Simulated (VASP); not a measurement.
Computed with LDA (Ceperley-Alder, Perdew-Zunger), VASP's LDA PAW potentials (set 64) (plane waves; VASP 6.6.1).

A VASP calculation is set up with these files.

### POSCAR
```
InP
1
    5.6966757707     0.0000000000     0.0000000000
    0.0000000000     4.0429983631     0.0000000000
    0.0000000000     0.0000000000     4.1911381177
In P
2 2
Direct
  0.0034240668   0.0000000000   0.0000000000
  0.5034240668   0.5000000000   0.5000000000
  0.2465759332   0.0000000000   0.5000000000
  0.7465759332   0.5000000000   0.0000000000
```

**INCAR**
```
! general
SYSTEM               =  InP
PREC                 =  Accurate
ENCUT                =  500   ! plane-wave cut-off (eV)
LREAL                =  .False.
LASPH                =  .True.

! electronic loop
EDIFF                =  1E-6   ! SCF stop (eV)
NELM                 =  100
ALGO                 =  Normal   ! blocked Davidson
LMAXMIX              =  4

! smearing
ISMEAR               =  0   ! Gaussian
SIGMA                =  0.05

! ions
IBRION               =  2   ! conjugate gradients
NSW                  =  30   ! most ionic steps
ISIF                 =  3   ! ions, shape and volume
EDIFFG               =  -0.01

! output
LWAVE                =  .False.
LCHARG               =  .False.

! other
LATTICE_CONSTRAINTS  =  .FALSE. .FALSE. .TRUE.
```

File KPOINTS:
```
Regular mesh
0
Gamma
4 6 6
0 0 0
```

POTCAR, in this order: In_d P (LDA.64 set). Program: vasp_std.

Output of the run:

**OSZICAR**
```
       N       E                     dE             d eps       ncg     rms          rms(c)
DAV:   1     0.298218484868E+03    0.29822E+03   -0.16580E+04  2112   0.185E+03
DAV:   2     0.106025694739E+02   -0.28762E+03   -0.28264E+03  2160   0.425E+02
DAV:   3    -0.189586881769E+02   -0.29561E+02   -0.28500E+02  2602   0.154E+02
DAV:   4    -0.201594536461E+02   -0.12008E+01   -0.11985E+01  2586   0.322E+01
DAV:   5    -0.202234228404E+02   -0.63969E-01   -0.63962E-01  3256   0.665E+00    0.889E+00
DAV:   6    -0.193988026942E+02    0.82462E+00   -0.17877E+00  2928   0.193E+01    0.508E+00
DAV:   7    -0.193164027991E+02    0.82400E-01   -0.66202E-01  3288   0.537E+00    0.164E+00
DAV:   8    -0.193042778839E+02    0.12125E-01   -0.86126E-02  3216   0.357E+00    0.731E-01
DAV:   9    -0.193033531993E+02    0.92468E-03   -0.14760E-02  2940   0.200E+00    0.255E-01
DAV:  10    -0.193029449308E+02    0.40827E-03   -0.17032E-03  3280   0.612E-01    0.115E-01
DAV:  11    -0.193029533703E+02   -0.84396E-05   -0.38999E-04  3358   0.182E-01    0.122E-01
DAV:  12    -0.193029502760E+02    0.30943E-05   -0.64797E-05  2780   0.583E-02    0.271E-02
DAV:  13    -0.193029492951E+02    0.98087E-06   -0.47704E-06  2110   0.213E-02
   1 F= -.19302949E+02 E0= -.19302949E+02  d E =-.193029E+02
```

**OUTCAR**
```
------------------------ aborting loop because EDIFF is reached ----------------------------------------
  FORCE on cell =-STRESS in cart. coord.  units (eV):
  Direction    XX          YY          ZZ          XY          YZ          ZX
  --------------------------------------------------------------------------------------
  Total        1.4141743      1.9433431     -0.0247238      0.0000000      0.0000000      0.0000000
  in kB       23.4723447     32.2554438     -0.4103630      0.0000000      0.0000000      0.0000000
  external PRESSURE =      18.4391418 kB  Pullay stress =       0.0000000 kB
  volume of cell :       96.53
      direct lattice vectors                 reciprocal lattice vectors
     5.696675771  0.000000000  0.000000000     0.175540972  0.000000000  0.000000000
     0.000000000  4.042998363  0.000000000     0.000000000  0.247341183  0.000000000
     0.000000000  0.000000000  4.191138118     0.000000000  0.000000000  0.238598675
  FREE ENERGIE OF THE ION-ELECTRON SYSTEM (eV)
  ---------------------------------------------------
  free  energy   TOTEN  =       -19.3029492951 eV

  energy  without entropy=      -19.3029492951  energy(sigma->0) =      -19.30294930

 reached required accuracy - stopping structural energy minimisation
```
(Selected blocks of OUTCAR.)

The compound is InP in the zinc blende structure. This cell is a film held at an in-plane strain of -2 % and -2 %.
